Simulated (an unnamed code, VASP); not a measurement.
# Cross-check of InAs (honeycomb InAs, 1 layer) between VASP and the unnamed code

Aim: how closely do two programs agree when they are given the same cell, functional and k mesh? The structure shown is the end of the unnamed-code relaxation below.

Calculated with the unnamed code; plane waves, with VASP 6.6.1 beside it; PBE.

## 1. The structure

The cell holds 2 atoms: 1 As and 1 In. Cell: a = 4.360 Å, b = 4.360 Å, c = 15.660 Å, α = 90.0°, β = 90.0°, γ = 120.0°. Vacuum lies along c.

## 2. The unnamed code: relaxation, PBE

The unnamed code runs on its default PAW (the set named soft_2) files.

This run makes the geometry at which the two programs are then compared.

File input.yaml:

```yaml
crystal:
  lattice:
    - [4.36, 0.0, 0.0]
    - [-2.18, 3.7758707605, 0.0]
    - [0.0, 0.0, 15.66]
  atoms:
    - { symbol: As, position: [0.6666666667, 0.3333333333, 0.4789272031] }
    - { symbol: In, position: [0.3333333333, 0.6666666667, 0.5210727969] }
kpoints:
  mp_grid: { grid: [6, 6, 1] }
hamiltonian:
  xc: pbe
scf:
  occupations: { method: fermi_dirac, width: 0.05 }
  convergence: { dr2_threshold: 1.0e-08 }
efield:
  axis: 3
  dipole_correction: true
  ramp_position: 0.97
  ramp_width: 0.04
relax:
  f_tol: 0.01
  cell: { fix: [c, alpha, beta] }
output:
  write_potential: true
  write_density: true
  volumetric_format: npy
```

Command:

```console
$ dft run input.yaml --threads 2 --pin off --max-ram 4096MiB --backend cpu --events-out ev --progress --plain --runs-dir out
```

Numbers of over 12 decimals in the logs are rounded to 6 here.

Output:

```text
Warning: relax.cell: scf.convergence.dr2_threshold = 1e-8 eV is looser than the 2e-10 eV advised for a relaxation that steers and ends on the stress (1e-10 eV for each atom of the cell: 2). What an SCF threshold leaves in a stress goes as its square root, and in the free energy as the threshold itself, and one threshold admits the most on a small cell: [figures from the program's tests cut] Set scf.convergence.dr2_threshold to 2e-10 eV or tighter. The threshold is an SCF's pass mark: one that does not reach it within its budget of iterations ends unconverged, or closes short of it on a stop that the run arms, and scf.convergence.dr2_threshold's page says what that costs each kind of run
Engine: dft, aarch64-unknown-linux-gnu
Pseudopotentials: kind: paw
Pseudopotential: As, paw, valence charge 15, recommended cutoff 420 eV (normal), As.paw
Pseudopotential: In, paw, valence charge 13, recommended cutoff 420 eV (normal), In.paw
Functional definition: PBE
  parameter kappa = 0.804
  parameter beta = 0.066725
  exchange = pbe_x(kappa = kappa, mu = beta*pi^2/3)
  correlation = pbe_c(beta = beta)
Crystal: 2 atoms, lattice volume = 257.807 Å³
Basis set: ecut = 420 eV, 5039 PW (Γ), exchange–correlation on 60×60×216 points (8 copies of the dense FFT grid, shifted against one another)
Bands: 18, of which v1, the nominal top of the filled ones, is band 14 counted from 1 (13 counted from 0)
Symmetry: 6 space group operations
Space group: P3m1 (ITA 156), of the structure as read, at distance tolerance 6.4e-5 Å
k-points: 7 of 36 (time reversal used)
Non-local potential: As, projectors of the file, l = 0: 2, l = 1: 2, l = 2: 3, l = 3: 1
Non-local potential: In, projectors of the file, l = 0: 2, l = 1: 2, l = 2: 2, l = 3: 2
PAW form: soft (Blöchl's): semilocal exchange-correlation on the pseudo side does not see the compensation charge
PAW one-centre angular grid: As, 590 points (default); XC on 64 Gauss nodes
PAW one-centre angular grid: In, 590 points (default); XC on 64 Gauss nodes
Initial density: superposition of atomic densities (neutral atoms: chi_scale 0, normalization atom), corrected by the library's trained network
Initial wavefunctions: pseudopotential atomic-orbital guess
Functional: x = pbe(κ = 0.804, μ = 0.219515), c = pbe(β = 0.066725)
SCF iter   1: F=—  HF=-10453.650201 eV  |F-HF|=—  |Δ(HF+E_count)|=         —  Δρ=1.69e-3  dr2=1.28e-2  ethr=1.77e-3  p=0.070 e·Å  D=4.93e-2 V/Å  ΔV_dip=-0.77 eV  dr2_dipole=3.69e-5  V_vac-E_F(+/−)=4.13/4.90 eV  ⟨swp⟩=6.7  Hψ=712  notcnv=0
efield: sawtooth ramp at fractional position 0.9700 (set: `efield.ramp_position`, or a place that a band, a saddle search or an elastic batch's reference lends), width 0.0400; the density the first Hamiltonian is built on has a dipole p = 0.070 e·Å; the dipole correction subtracts the counter field D = 4.93e-2 V/Å, which shifts the + side's vacuum level by -0.77 eV against the − side's; the planar-averaged density in the ramp window peaks in size at 5.4e-5 e/Å³
preconditioner: auto → Resta (q_TF=auto, 1.885 Å⁻¹)  ε∞=1.5  [insulator: Δε(μ)=0.758 eV  Ē_g=13.590 eV  σ=0.050 eV  W_gap=1.00  n_scr=38 (ndim 8)  ℏωp=9.8 eV  f_vac=0.707  D(μ)=0.00/eV (n_scr^D=0)  ε∞_Penn≈1.5  vacuum switching on, ρ_ref=1.3e-2 e/Å³]
SCF iter   2: F=—  HF=-10453.652291 eV  |F-HF|=—  |Δ(HF+E_count)|=   2.09e-3  Δρ=7.64e-4  dr2=2.91e-3  ethr=4.58e-5  p=0.070 e·Å  D=4.93e-2 V/Å  ΔV_dip=-0.77 eV  dr2_dipole=5.17e-4  V_vac-E_F(+/−)=4.19/4.96 eV  ⟨swp⟩=2.6  Hψ=239  notcnv=0
SCF iter   3: F=—  HF=-10453.653496 eV  |F-HF|=—  |Δ(HF+E_count)|=   1.21e-3  Δρ=4.49e-4  dr2=2.03e-3  ethr=1.04e-5  p=0.086 e·Å  D=6.05e-2 V/Å  ΔV_dip=-0.95 eV  dr2_dipole=2.81e-4  V_vac-E_F(+/−)=4.10/5.05 eV  ⟨swp⟩=2.0  Hψ=217  notcnv=0
SCF iter   4: F=—  HF=-10453.653695 eV  |F-HF|=—  |Δ(HF+E_count)|=   1.99e-4  Δρ=1.46e-4  dr2=6.86e-5  ethr=7.24e-6  p=0.083 e·Å  D=5.81e-2 V/Å  ΔV_dip=-0.91 eV  dr2_dipole=5.38e-6  V_vac-E_F(+/−)=4.14/5.05 eV  ⟨swp⟩=2.1  Hψ=170  notcnv=0
SCF iter   5: F=—  HF=-10453.653813 eV  |F-HF|=—  |Δ(HF+E_count)|=   1.18e-4  Δρ=4.02e-5  dr2=5.77e-6  ethr=2.45e-7  p=0.084 e·Å  D=5.92e-2 V/Å  ΔV_dip=-0.93 eV  dr2_dipole=1.77e-7  V_vac-E_F(+/−)=4.13/5.06 eV  ⟨swp⟩=2.9  Hψ=222  notcnv=0
SCF iter   6: F=—  HF=-10453.653867 eV  |F-HF|=—  |Δ(HF+E_count)|=   5.49e-5  Δρ=9.93e-6  dr2=3.02e-7  ethr=2.06e-8  p=0.084 e·Å  D=5.92e-2 V/Å  ΔV_dip=-0.93 eV  dr2_dipole=1.56e-8  V_vac-E_F(+/−)=4.13/5.06 eV  ⟨swp⟩=2.9  Hψ=204  notcnv=0
SCF iter   7: F=—  HF=-10453.653869 eV  |F-HF|=—  |Δ(HF+E_count)|=   1.24e-6  Δρ=2.43e-6  dr2=1.72e-8  ethr=1.08e-9  p=0.084 e·Å  D=5.91e-2 V/Å  ΔV_dip=-0.93 eV  dr2_dipole=4.16e-10  V_vac-E_F(+/−)=4.13/5.06 eV  ⟨swp⟩=2.9  Hψ=228  notcnv=0
SCF iter   8: F=-10453.653869 eV  HF=-10453.653869 eV  |F-HF|=1.63e-9  |Δ(HF+E_count)|=   4.86e-8  Δρ=7.45e-7  dr2=1.74e-9  ethr=3.57e-11  p=0.084 e·Å  D=5.91e-2 V/Å  ΔV_dip=-0.93 eV  dr2_dipole=1.87e-11  V_vac-E_F(+/−)=4.13/5.06 eV  ⟨swp⟩=8.3  Hψ=738  notcnv=0
SCF 1 converged in 8 iterations: F = -10453.653869 eV  dr2 = 1.74e-9
  greatest PAW one-centre occupation: 0.999 electrons in one spin orbital (limit 2), on the As atom at site 0 (counted from 0), in its partial waves of l = 2
relax step   1: F+E_penalty+E_count = -10453.65386878 eV  Δ(F+E_penalty+E_count) = +0.000e0 eV  max|allowed force component| = 4.199e-3 eV/Å  Δτ_max = 0.0000 Å  P = +0.002 GPa  Ω = 257.807 Å³  fix = [c, alpha, beta]  reactions: c +0.002 GPa  (8 SCF iters, accepted)
Initial density: handed on by an earlier stage of this run
Initial wavefunctions: pseudopotential atomic-orbital guess (no wavefunctions were taken with the density)
iter 1 solved again at ethr=7.93e-8 eV; its pass at ethr=3.10e-3 eV (dr2=2.22e-5 eV) is discarded
SCF iter   1: F=—  HF=-10453.653832 eV  |F-HF|=—  |Δ(HF+E_count)|=         —  Δρ=7.29e-7  dr2=1.70e-9  ethr=7.93e-8  p=0.084 e·Å  D=5.91e-2 V/Å  ΔV_dip=-0.93 eV  dr2_dipole=1.80e-11  V_vac-E_F(+/−)=4.13/5.06 eV  ⟨swp⟩=3.6  Hψ=1038  notcnv=0
efield: sawtooth ramp at fractional position 0.9700 (set: `efield.ramp_position`, or a place that a band, a saddle search or an elastic batch's reference lends), width 0.0400; the density the first Hamiltonian is built on has a dipole p = 0.084 e·Å; the dipole correction subtracts the counter field D = 5.91e-2 V/Å, which shifts the + side's vacuum level by -0.93 eV against the − side's; the planar-averaged density in the ramp window peaks in size at 2.1e-7 e/Å³
eigensolver tolerance schedule: the retry pair's looser diagonalisation over-reported the residual by 13053.95 of it (diagonalisation noise at 0.50 of the residual, at the tolerance the schedule requests for it); recorded, not acted on — ethr = c·dr2/N_el stays at c = 1.0e-1
preconditioner: auto → Resta (q_TF=auto, 1.885 Å⁻¹)  ε∞=1.5  [insulator: Δε(μ)=0.799 eV  Ē_g=13.649 eV  σ=0.050 eV  W_gap=1.00  n_scr=38 (ndim 8)  ℏωp=9.8 eV  f_vac=0.708  D(μ)=0.00/eV (n_scr^D=0)  ε∞_Penn≈1.5  vacuum switching on, ρ_ref=1.4e-2 e/Å³]
SCF iter   2: F=—  HF=-10453.653869 eV  |F-HF|=—  |Δ(HF+E_count)|=   3.70e-5  Δρ=3.65e-7  dr2=4.32e-10  ethr=6.08e-12  p=0.084 e·Å  D=5.91e-2 V/Å  ΔV_dip=-0.93 eV  dr2_dipole=1.25e-11  V_vac-E_F(+/−)=4.13/5.06 eV  ⟨swp⟩=13.3  Hψ=1006  notcnv=0
SCF iter   3: F=-10453.653869 eV  HF=-10453.653869 eV  |F-HF|=4.07e-10  |Δ(HF+E_count)|=  8.88e-10  Δρ=1.83e-7  dr2=1.01e-10  ethr=1.54e-12  p=0.084 e·Å  D=5.91e-2 V/Å  ΔV_dip=-0.93 eV  dr2_dipole=1.48e-13  V_vac-E_F(+/−)=4.13/5.06 eV  ⟨swp⟩=5.0  Hψ=665  notcnv=0
SCF 2 converged in 3 iterations: F = -10453.653869 eV  dr2 = 1.01e-10
relax step   2: F+E_penalty+E_count = -10453.65386878 eV  Δ(F+E_penalty+E_count) = -1.690e-9 eV  max|allowed force component| = 4.199e-3 eV/Å  Δτ_max = 0.0000 Å  P = +0.002 GPa  Ω = 257.807 Å³  fix = [c, alpha, beta]  reactions: c +0.002 GPa  stress off target by 1.65e-3 GPa on what of the cell is left free  SCF on the basis re-selected at this cell (its energy is not comparable with the rows above)  (3 SCF iters)
basis re-selected at this cell: Δ(F+E_penalty+E_count) = -1.690e-9 eV, ΔP = -0.000 GPa vs the last step (what re-selecting the basis moved, of the pressure what is left beyond the Pulay correction that the steps carried, after the strain that the cell walked since its last selection, with what the two solves' SCF thresholds leave and, on support functions, any second-order correction that the steps lacked; it is no m [...]
SCF converged after 3 iterations
Free energy (F): -10453.653869 eV
Harris-Foulkes:  -10453.653869 eV  (|F-HF|=4.07e-10)
Internal energy: -10453.653835 eV  (E = F + TS)
E sigma→0 (E₀):  -10453.653852 eV
Entropy (-TS):   -0.000034 eV (-0.017 meV/atom)
Fermi energy:    -1.950596 eV
Dipole field:    D = 0.059096 V/Å  (p = 0.084196 e·Å, saw-weighted, corrected)
Work function:   Φ+ = 4.1346 eV   Φ− = 5.0601 eV
Levels:          The Fermi level and band energies are counted from a zero that moves with the ramp; work functions are not
--- Per-component energies (eV) ---
  E_band       = -581.202652
  E_kinetic    = 343.861859
  E_local      = -11554.205252  (includes V_loc(G=0)·N_el)
  E_nonlocal   = -303.930433
  E_hartree    = 5589.961626
  E_xc         = -293.284030
  E_vxc        = -176.695475  (∫ρ·V_xc dr)
  E_paw        = -5989.218907  (= ΣΔE_a)
  E_vpaw       = -69.941493  (= ΣTr[D̂ρ^β])
  E_aug_tail   = 0.000035  (compensation charges beyond the density's cutoff)
  E_efield     = 0.002488  (sawtooth field / dipole correction)
  E_vefield    = -0.215146  (∫n·V_field dr)
  E_ewald      = 1753.158779
  E_smearing   = -0.000034  (= −TS)
  E_closure    = -0.000000  (closes the sum)
  Σ components = -10453.653869   (vs F -10453.653869, Δ=0.00e0)
--- Forces (eV/Å), atoms counted from 1 ---
  atom   1  As     0.00000000     0.00000000    -0.00419924
  atom   2  In    -0.00000000    -0.00000000     0.00419926
  max |Σ_I F_I| component: 2.20e-8 eV/Å
--- Stress (GPa, compression-positive) ---
        0.001651      -0.000000       0.000000
       -0.000000       0.001651      -0.000000
        0.000000      -0.000000       0.001775
  P = ⅓ Tr σ = 0.0017 GPa (0.017 kbar)
--- Band table (eV; the first three rows and the last of 7) ---
  k-point 0: bands = [... 10 lower, -12.7128, -4.6123, -2.3844, -2.3844, -1.5855, 0.8492, 2.5814, 2.5955]
  k-point 1: bands = [... 10 lower, -12.5100, -5.0626, -3.4817, -2.7637, -0.3267, 1.0337, 2.2742, 2.8207]
  k-point 2: bands = [... 10 lower, -12.0077, -6.5689, -3.3509, -3.2123, -0.2849, 0.6690, 2.7702, 3.7221]
  k-point 6: bands = [... 10 lower, -11.4976, -7.3460, -4.8969, -2.3861, -0.5706, 2.7387, 3.2760, 3.8178]
--- Relaxed structure (1 steps of the walk, 1 accepted, 1 SCFs on fresh bases) ---
  F+E_penalty+E_count = -10453.65386878 eV   max|allowed force component| = 4.199e-3 eV/Å   (the final SCF, on the basis selected at the relaxed cell)
  cell:  # Å, volume = 257.8074 Å³
    - [4.360000, 0.0, 0.0]
    - [-2.180000, 3.775871, 0.0]
    - [0.0, 0.0, 15.66]
  atoms:
    - { symbol: As, position: [0.666667, 0.333333, 0.4789272031] }
    - { symbol: In, position: [0.333333, 0.666667, 0.5210727969] }
```

Wall time 3 s (2 threads of Arm Neoverse V2, shared host); peak memory 0.42 GiB.

In the SCF lines HF is the Harris–Foulkes energy and dr2 the Hartree energy of the density residual, in eV; the loop may stop once dr2 is under the threshold and the program's other checks hold. Hψ counts applications of the Hamiltonian.

## 3. VASP: single point, PBE

The same cell, functional, mesh and smearing now go to VASP, with its own data sets.

Lines of VASP's logs that name or quote its potential files are left out.

File INCAR:

```
SYSTEM = InAs
PREC = Accurate
ENCUT = 500
EDIFF = 1E-06
NELM = 120
ISMEAR = -1
SIGMA = 0.05
LREAL = .FALSE.
ALGO = Normal
GGA = PE
NBANDS = 15
LORBIT = 11
LWAVE = .FALSE.
LCHARG = .FALSE.
ISIF = 2
LDIPOL = .TRUE.
IDIPOL = 3
DIPOL = 0.5 0.5 0.5
LVHAR = .TRUE.
LASPH = .TRUE.
GGA_COMPAT = .FALSE.
EFERMI = MIDGAP
NELMDL = -8
```

File POSCAR:

```
InAs
1.0
    4.3600000000      0.0000000000      0.0000000000
   -2.1800000000      3.7758707605      0.0000000000
    0.0000000000      0.0000000000     15.6600000000
As In
1 1
Direct
    0.6666666667      0.3333333333      0.4789272031
    0.3333333333      0.6666666667      0.5210727969
```

File KPOINTS:

```
Automatic mesh
0
Gamma
6 6 1
0 0 0
```

The projector-augmented-wave data sets are As and In_d (PBE family, release 64).

Command:

```console
$ mpirun -np 1 vasp_std
```

Output:

```text
[banner, memory and clock lines left out]
running    1 mpi-ranks, on    1 nodes
 distrk:  each k-point on    1 cores,    1 groups
 distr:  one band on    1 cores,    1 groups

 POSCAR found type information on POSCAR AsIn
 POSCAR found :  2 types and       2 ions
 LDA part: xc-table for (Slater+PW92), standard interpolation
 POSCAR, INCAR and KPOINTS ok, starting setup
 FFT: planning ... GRIDC
 FFT: planning ... GRID_SOFT
 FFT: planning ... GRID
 WAVECAR not read
 entering main loop
       N       E                     dE             d eps       ncg     rms          rms(c)
DAV:   1     0.124796999869E+03    0.12480E+03   -0.68858E+03   210   0.870E+02
DAV:   2     0.327915594016E+01   -0.12152E+03   -0.11793E+03   252   0.225E+02
DAV:   3    -0.702904464511E+01   -0.10308E+02   -0.10268E+02   267   0.786E+01
DAV:   4    -0.734733935147E+01   -0.31829E+00   -0.31807E+00   273   0.191E+01
DAV:   5    -0.736000445145E+01   -0.12665E-01   -0.12665E-01   308   0.293E+00
DAV:   6    -0.736009335883E+01   -0.88907E-04   -0.88907E-04   259   0.235E-01
DAV:   7    -0.736009758078E+01   -0.42220E-05   -0.42218E-05   351   0.469E-02
DAV:   8    -0.736009765182E+01   -0.71032E-07   -0.71140E-07   226   0.629E-03    0.415E+00
DAV:   9    -0.694726564468E+01    0.41283E+00   -0.91274E-01   322   0.115E+01    0.224E+00
DAV:  10    -0.691479225779E+01    0.32473E-01   -0.21390E-01   280   0.297E+00    0.724E-01
DAV:  11    -0.690858730894E+01    0.62049E-02   -0.19238E-02   294   0.143E+00    0.286E-01
DAV:  12    -0.690640318898E+01    0.21841E-02   -0.45213E-03   280   0.438E-01    0.121E-01
DAV:  13    -0.690579772769E+01    0.60546E-03   -0.71233E-04   280   0.205E-01    0.771E-02
DAV:  14    -0.690503245162E+01    0.76528E-03   -0.89224E-04   266   0.159E-01    0.524E-02
DAV:  15    -0.690516386161E+01   -0.13141E-03   -0.35202E-05   231   0.391E-02    0.285E-02
DAV:  16    -0.690535678256E+01   -0.19292E-03   -0.23993E-04   245   0.473E-02    0.163E-02
DAV:  17    -0.690544793352E+01   -0.91151E-04   -0.43310E-05   252   0.312E-02    0.106E-02
DAV:  18    -0.690551056812E+01   -0.62635E-04   -0.23007E-05   238   0.175E-02    0.581E-03
DAV:  19    -0.690561476905E+01   -0.10420E-03   -0.59701E-06   236   0.876E-03    0.426E-03
DAV:  20    -0.690572541185E+01   -0.11064E-03   -0.10434E-05   244   0.984E-03    0.333E-03
DAV:  21    -0.690576597390E+01   -0.40562E-04   -0.43324E-06   226   0.658E-03    0.114E-03
DAV:  22    -0.690577284760E+01   -0.68737E-05   -0.40744E-07   196   0.224E-03    0.107E-03
DAV:  23    -0.690577798747E+01   -0.51399E-05   -0.64487E-07   205   0.281E-03    0.574E-04
DAV:  24    -0.690577815596E+01   -0.16849E-06   -0.13472E-08   210   0.872E-04
   1 F= -.69057782E+01 E0= -.69057600E+01  d E =-.362791E-04
```

Hardware: 1 MPI rank of Intel Xeon Gold 6455B (Sapphire Rapids), shared host.

Parts of OUTCAR (step 3):

```text
ion  position               nearest neighbor table
   1  0.667  0.333  0.479-   2 2.60   2 2.60   2 2.60
   2  0.333  0.667  0.521-   1 2.60   1 2.60   1 2.60

  LATTYP: Found a hexagonal cell.
 ALAT       =     4.3600000000
 C/A-ratio  =     3.5917431193

 Subroutine GETGRP returns: Found  6 space group operations
 (whereof  6 operations were pure point group operations)

The static configuration has the point symmetry C_3v.

 Found      7 irreducible k-points:

   k-points           NKPTS =      7   k-points in BZ     NKDIM =      7   number of bands    NBANDS=     15

   dimension x,y,z NGX =    32 NGY =   32 NGZ =  120
   dimension x,y,z NGXF=    64 NGYF=   64 NGZF=  240

   ENCUT  =  500.0 eV  36.75 Ry    6.06 a.u.   7.95  7.95 28.55*2*pi/ulx,y,z

   NELECT =      18.0000    total number of electrons

 k-points in reciprocal lattice and weights: Automatic mesh
   0.00000000  0.00000000  0.00000000       0.028
   0.16666667  0.00000000  0.00000000       0.167
   0.33333333  0.00000000  0.00000000       0.167
   0.50000000  0.00000000  0.00000000       0.083
   0.16666667  0.16666667  0.00000000       0.167
   0.33333333  0.16666667  0.00000000       0.333
   0.33333333  0.33333333  0.00000000       0.056

 dipolmoment           0.000000      0.000000     -0.084218 electrons x Angstroem

 average (electrostatic) potential at core
       1 -56.6443       2-103.7927

 E-fermi :  -2.6617

 k-point     1 :       0.0000    0.0000    0.0000
  band No.  band energies     occupation
    ...
      5     -16.9559      2.00000
      6     -13.4194      2.00000
      7      -5.3189      2.00000
      8      -3.0924      1.99964
      9      -3.0924      1.99964
     10      -2.3007      0.00146
     11       0.1416      0.00000
     12       1.8780      0.00000
     13       1.8797      0.00000
     14       1.8797      0.00000
    ...

 k-point     2 :       0.1667    0.0000    0.0000
  band No.  band energies     occupation
    ...
      5     -16.9473      2.00000
      6     -13.2162      2.00000
      7      -5.7702      2.00000
      8      -4.1928      2.00000
      9      -3.4723      2.00000
     10      -1.0397      0.00000
     11       0.3258      0.00000
     12       1.5632      0.00000
     13       2.1147      0.00000
     14       2.3771      0.00000
    ...

 k-point     3 :       0.3333    0.0000    0.0000
  band No.  band energies     occupation
    ...
      5     -16.9265      2.00000
      6     -12.7128      2.00000
      7      -7.2804      2.00000
      8      -4.0602      2.00000
      9      -3.9208      2.00000
     10      -0.9985      0.00000
     11      -0.0427      0.00000
     12       2.0612      0.00000
     13       3.0185      0.00000
     14       3.3395      0.00000
    ...

  Total        0.0210836      0.0210836     -0.0026699      0.0000000      0.0000000     -0.0000000
  in kB        0.1310267      0.1310267     -0.0165922      0.0000000      0.0000000     -0.0000000
  external PRESSURE =       0.0818204 kB  Pullay stress =       0.0000000 kB

  energy-cutoff  :      500.00
  volume of cell :      257.81
      direct lattice vectors                 reciprocal lattice vectors
     4.360000000  0.000000000  0.000000000     0.229357798  0.132419787  0.000000000
    -2.180000000  3.775870761  0.000000000     0.000000000  0.264839573  0.000000000
     0.000000000  0.000000000 15.660000000     0.000000000  0.000000000  0.063856960

 POSITION                                       TOTAL-FORCE (eV/Angst)
 -----------------------------------------------------------------------------------
      2.18000      1.25862      7.50000         0.000000     -0.000000     -0.007444
     -0.00000      2.51725      8.16000        -0.000000      0.000000      0.007444
 -----------------------------------------------------------------------------------
    total drift:                                0.000000      0.000000     -0.000335

  FREE ENERGIE OF THE ION-ELECTRON SYSTEM (eV)
  ---------------------------------------------------
  free  energy   TOTEN  =        -6.9057781560 eV

  energy  without entropy=       -6.9057418769  energy(sigma->0) =       -6.90576002

 vacuum level on the upper side and lower side of the slab         1.476         2.401

 total charge
# of ion       s       p       d       tot
------------------------------------------
    1        1.246   1.487   0.017   2.750
    2        0.901   0.626   9.869  11.397
--------------------------------------------------
tot          2.148   2.113   9.886  14.147

[... 3 further parts left out ...]
```

## 4. Differences

Known differences besides the potentials themselves: the data sets hold 28 valence electrons in the unnamed code (on its default PAW (the set named soft_2) files) and 18 in VASP; the cutoff is 420 eV in the unnamed code and 500 eV in VASP; the unnamed code's pressure holds a Pulay correction, VASP's none. Total energies have different zeros and are not compared.

Both answers:

```csv
quantity,unnamed code,VASP,difference
pressure (GPa),0.00,0.01,-0.01
gap on the k mesh (eV),0.799,0.791,+0.007
```

The largest component of a force difference here is 3 meV/Å. A gap on the mesh is an upper bound, since the band edges may lie between its points. Where the cell holds vacuum, a pressure given here is an average over it and none of the material.

## 5. What came out

* difference in gap on the k mesh (single point, PBE): 0.0074 eV

The difference in gap on the k mesh is 0.0074 eV (single point, PBE), within the 0.08 eV picked in this series as the mark of a large difference. The data sets hold unlike numbers of valence electrons (28 in the unnamed code and 18 in VASP), so part of the differences may come from the potentials. How closely two codes agree says nothing of how well the functional describes the real material.

[Lines on the potential files, build, host, timing and source positions are cut from VASP's logs without a mark.]

[Logs are printed without paths, hosts, clocks, repeated set-up lines and the standing remarks that a program may print on its own settings, such as how far it seeks lower states.]

[Hosts, paths, dates, database ids (printed as entryN), source tags and the programs' standing remarks are cut or masked in the printed files.]

[VASP runs that did not converge can be left out without a line of their own.]
